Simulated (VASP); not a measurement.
Level of theory: r2SCAN meta-GGA, VASP's PBE PAW potentials (set 64) (plane waves; VASP).

Input for VASP

**KPOINTS**
```
Automatic mesh
0
gamma
9 9 3
```

### INCAR
```
# general
SYSTEM  = BN
PREC    = Accurate
ENCUT   = 520
LREAL   = .False.   # projection in real space or not
LASPH   = .True.

# electronic loop
EDIFF   = 1E-6   # SCF stop (eV)
NELM    = 100   # most electronic steps
ALGO    = Normal
LMIXTAU = .True.

# smearing
ISMEAR  = 0   # Gaussian
SIGMA   = 0.05   # width (eV)

# functional
METAGGA = R2SCAN

# ions
IBRION  = 2   # conjugate gradients
NSW     = 60   # most ionic steps
ISIF    = 3   # ions, shape and volume
EDIFFG  = -0.02   # ionic stop

# output
LWAVE   = .False.
LCHARG  = .False.
```

POSCAR:
```
BN
1
    1.2520000000    -2.1685280000     0.0000000000
    1.2520000000     2.1685280000     0.0000000000
    0.0000000000     0.0000000000     6.6600000000
B N
2 2
Direct
  0.3333330000   0.6666670000   0.2500000000
  0.6666670000   0.3333330000   0.7500000000
  0.6666670000   0.3333330000   0.2500000000
  0.3333330000   0.6666670000   0.7500000000
```

POTCAR, in this order: B N (PBE.64 set). Program: vasp_std.

Output

**OSZICAR**
```
       N       E                     dE             d eps       ncg     rms          rms(c)
DAV:   1     0.606422411453E+02    0.60642E+02   -0.85244E+03   576   0.126E+03
DAV:   2    -0.420016705502E+02   -0.10264E+03   -0.94521E+02   832   0.275E+02
DAV:   3    -0.466146087032E+02   -0.46129E+01   -0.45823E+01   732   0.618E+01
DAV:   4    -0.466667575679E+02   -0.52149E-01   -0.52106E-01   700   0.691E+00
DAV:   5    -0.466676557975E+02   -0.89823E-03   -0.89796E-03   732   0.845E-01    0.110E+01
DAV:   6    -0.404327970035E+02    0.62349E+01   -0.63467E+00   692   0.208E+01    0.575E+00
DAV:   7    -0.380849734031E+02    0.23478E+01   -0.61188E-01   728   0.856E+00    0.292E+00
DAV:   8    -0.403315492021E+02   -0.22466E+01   -0.17252E+00   628   0.113E+01    0.193E+00
DAV:   9    -0.388501849970E+02    0.14814E+01   -0.54630E-01   576   0.835E+00    0.266E-01
DAV:  10    -0.385890839875E+02    0.26110E+00   -0.84507E-02   604   0.326E+00    0.170E-01
DAV:  11    -0.385208265521E+02    0.68257E-01   -0.23108E-02   584   0.181E+00    0.154E-01
DAV:  12    -0.385309865851E+02   -0.10160E-01   -0.21257E-02   576   0.175E+00    0.125E-01
DAV:  13    -0.385618255016E+02   -0.30839E-01   -0.96086E-03   684   0.113E+00    0.852E-02
DAV:  14    -0.385923709041E+02   -0.30545E-01   -0.47313E-03   580   0.905E-01    0.179E-02
DAV:  15    -0.385930506087E+02   -0.67970E-03   -0.43782E-04   664   0.296E-01    0.420E-03
DAV:  16    -0.385930986657E+02   -0.48057E-04   -0.85961E-06   736   0.369E-02    0.290E-03
DAV:  17    -0.385931059403E+02   -0.72746E-05   -0.51626E-06   652   0.262E-02    0.394E-03
DAV:  18    -0.385931173679E+02   -0.11428E-04   -0.32384E-06   656   0.210E-02    0.887E-04
DAV:  19    -0.385931157838E+02    0.15841E-05   -0.75685E-08   440   0.361E-03    0.377E-04
DAV:  20    -0.385931169650E+02   -0.11812E-05   -0.34489E-08   352   0.249E-03    0.250E-04
DAV:  21    -0.385931164456E+02    0.51940E-06   -0.38924E-08   356   0.259E-03
   1 F= -.38593116E+02 E0= -.38593116E+02  d E =-.385931E+02
       N       E                     dE             d eps       ncg     rms          rms(c)
DAV:   1    -0.385936209300E+02   -0.50396E-03   -0.37264E-02   596   0.185E+00    0.121E-01
DAV:   2    -0.385930080899E+02    0.61284E-03   -0.53410E-04   680   0.228E-01    0.756E-02
DAV:   3    -0.385928232349E+02    0.18486E-03   -0.75742E-04   660   0.275E-01    0.136E-02
DAV:   4    -0.385930521626E+02   -0.22893E-03   -0.12015E-04   628   0.125E-01    0.592E-03
DAV:   5    -0.385930927056E+02   -0.40543E-04   -0.15876E-05   660   0.463E-02    0.338E-03
DAV:   6    -0.385930613202E+02    0.31385E-04   -0.90089E-06   608   0.340E-02    0.163E-03
DAV:   7    -0.385930865977E+02   -0.25278E-04   -0.36536E-06   600   0.226E-02    0.315E-04
DAV:   8    -0.385930808069E+02    0.57908E-05   -0.42863E-07   440   0.809E-03    0.179E-04
DAV:   9    -0.385930869529E+02   -0.61459E-05   -0.11932E-07   404   0.425E-03    0.105E-04
DAV:  10    -0.385930838221E+02    0.31308E-05   -0.20912E-08   328   0.181E-03    0.569E-05
DAV:  11    -0.385930841104E+02   -0.28832E-06   -0.13827E-09   324   0.539E-04
   2 F= -.38593084E+02 E0= -.38593084E+02  d E =0.323352E-04
       N       E                     dE             d eps       ncg     rms          rms(c)
DAV:   1    -0.385934322692E+02   -0.34845E-03   -0.10009E-02   596   0.958E-01    0.630E-02
DAV:   2    -0.385932808593E+02    0.15141E-03   -0.14261E-04   680   0.117E-01    0.392E-02
DAV:   3    -0.385931685630E+02    0.11230E-03   -0.20509E-04   652   0.144E-01    0.711E-03
DAV:   4    -0.385932849570E+02   -0.11639E-03   -0.33506E-05   612   0.664E-02    0.305E-03
DAV:   5    -0.385932713701E+02    0.13587E-04   -0.43555E-06   664   0.244E-02    0.172E-03
DAV:   6    -0.385932870380E+02   -0.15668E-04   -0.24436E-06   548   0.178E-02    0.877E-04
DAV:   7    -0.385932773312E+02    0.97068E-05   -0.10108E-06   448   0.119E-02    0.157E-04
DAV:   8    -0.385932814908E+02   -0.41596E-05   -0.17887E-07   392   0.472E-03    0.947E-05
DAV:   9    -0.385932783215E+02    0.31693E-05   -0.33619E-08   312   0.223E-03    0.532E-05
DAV:  10    -0.385932799828E+02   -0.16613E-05   -0.64438E-09   312   0.102E-03    0.325E-05
DAV:  11    -0.385932796702E+02    0.31268E-06   -0.41682E-10   304   0.257E-04
   3 F= -.38593280E+02 E0= -.38593280E+02  d E =-.163225E-03
       N       E                     dE             d eps       ncg     rms          rms(c)
DAV:   1    -0.385940721698E+02   -0.79219E-03   -0.20272E-02   580   0.128E+00    0.119E-01
DAV:   2    -0.385936271034E+02    0.44507E-03   -0.69287E-04   636   0.258E-01    0.522E-02
DAV:   3    -0.385934913196E+02    0.13578E-03   -0.28134E-04   684   0.137E-01    0.173E-02
DAV:   4    -0.385934860831E+02    0.52365E-05   -0.46250E-05   600   0.823E-02    0.675E-03
DAV:   5    -0.385934907618E+02   -0.46787E-05   -0.33628E-05   576   0.758E-02    0.331E-03
DAV:   6    -0.385935028746E+02   -0.12113E-04   -0.10522E-05   576   0.440E-02    0.180E-03
DAV:   7    -0.385935063993E+02   -0.35247E-05   -0.14037E-06   496   0.160E-02    0.562E-04
DAV:   8    -0.385935055884E+02    0.81091E-06   -0.34240E-07   456   0.754E-03
   4 F= -.38593506E+02 E0= -.38593506E+02  d E =-.225918E-03
       N       E                     dE             d eps       ncg     rms          rms(c)
DAV:   1    -0.385990930064E+02   -0.55866E-02   -0.18116E-01   580   0.383E+00    0.357E-01
DAV:   2    -0.385951042785E+02    0.39887E-02   -0.61927E-03   636   0.769E-01    0.156E-01
DAV:   3    -0.385938962709E+02    0.12080E-02   -0.25315E-03   688   0.409E-01    0.518E-02
DAV:   4    -0.385938237565E+02    0.72514E-04   -0.42719E-04   600   0.253E-01    0.202E-02
DAV:   5    -0.385938331139E+02   -0.93574E-05   -0.31433E-04   576   0.234E-01    0.999E-03
DAV:   6    -0.385939807683E+02   -0.14765E-03   -0.95334E-05   576   0.133E-01    0.538E-03
DAV:   7    -0.385939998879E+02   -0.19120E-04   -0.13745E-05   584   0.499E-02    0.173E-03
DAV:   8    -0.385940024785E+02   -0.25906E-05   -0.31802E-06   644   0.246E-02    0.460E-04
DAV:   9    -0.385940054080E+02   -0.29296E-05   -0.64998E-07   388   0.112E-02    0.242E-04
DAV:  10    -0.385940043558E+02    0.10522E-05   -0.11504E-07   376   0.456E-03    0.159E-04
DAV:  11    -0.385940047165E+02   -0.36075E-06   -0.15259E-08   292   0.147E-03
   5 F= -.38594005E+02 E0= -.38594005E+02  d E =-.725046E-03
```

File OUTCAR:
```
------------------------ aborting loop because EDIFF is reached ----------------------------------------
  FORCE on cell =-STRESS in cart. coord.  units (eV):
  Direction    XX          YY          ZZ          XY          YZ          ZX
  --------------------------------------------------------------------------------------
  Total        0.0461017      0.0461018      0.0629702     -0.0000000      0.0000000      0.0000000
  in kB        2.0282636      2.0282643      2.7703990     -0.0000000      0.0000000      0.0000000
  external PRESSURE =       2.2756423 kB  Pullay stress =       0.0000000 kB
  volume of cell :       36.42
      direct lattice vectors                 reciprocal lattice vectors
     1.251051302 -2.166884806  0.000000000     0.399663866 -0.230745999 -0.000000000
     1.251051302  2.166884806  0.000000000     0.399663866  0.230745999 -0.000000000
     0.000000000  0.000000000  6.716803225    -0.000000000 -0.000000000  0.148880348
  FREE ENERGIE OF THE ION-ELECTRON SYSTEM (eV)
  ---------------------------------------------------
  free  energy   TOTEN  =       -38.5940047165 eV

  energy  without entropy=      -38.5940047165  energy(sigma->0) =      -38.59400472

 reached required accuracy - stopping structural energy minimisation
```
(Selected blocks of OUTCAR.)

File CONTCAR:
```
BN
   1.00000000000000
     1.2510513020455023   -2.1668848060542412    0.0000000000000000
     1.2510513020455023    2.1668848060542412    0.0000000000000000
     0.0000000000000000    0.0000000000000000    6.7168032252349565
  B               N
     2     2
Direct
     0.3333330000000032    0.6666669999999968    0.2500000000000000
     0.6666669999999968    0.3333330000000032    0.7500000000000000
     0.6666669999999968    0.3333330000000032    0.2500000000000000
     0.3333330000000032    0.6666669999999968    0.7500000000000000
```

The compound is BN in the hex structure. This run relaxes it. Symmetry was kept, so distortions that lower it aren't found. The start is a generated cell, and this is the first pass. It stops by the force criterion with about 2.8 kB of stress left along c, where the layers are only weakly bound, so c isn't fully relaxed and would still grow. No dispersion correction is added.
